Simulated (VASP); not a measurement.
Here is the system:

```yaml
crystal:
  lattice:
    - [1.24514, -2.15665, -0.01868]
    - [1.24514, 2.15665, -0.01868]
    - [-0.06035, 0.00000, 4.02320]
  atoms:
    - { symbol: Co, position: [0.33345, 0.66655, 0.25000], spin: 1.6 }
    - { symbol: Co, position: [0.66655, 0.33345, 0.75000], spin: 1.6 }
```

All values below come from PBE GGA, VASP's PBE PAW potentials (set 64) (plane waves; VASP). Settings: 480 eV cut-off, 16×16×8 Γ-centred mesh, first-order Methfessel-Paxton smearing of 0.10 eV, potentials Co.

Question: Estimate the cell moment, energy per atom (σ→0), band gap (on the k-mesh) with the smallest direct gap where there is one.

Answer: 
* **band gap (on the k-mesh)**: none (metal, semimetal or under 0.01 eV)
* **cell moment**: 3.14 μB
* **energy per atom (σ→0)**: -7.033 eV/atom

Question: Give the moment on each site (PAW-sphere projection).

Answer: 
```tsv
site	moment (μB)
Co1	1.59
Co2	1.59
```

Total energies compare only between runs with the same potentials, cut-off and functional.

The compound is Co in the hcp structure. This cell was strained or had an atom moved on purpose. Symmetry was kept, so distortions that lower it aren't found.
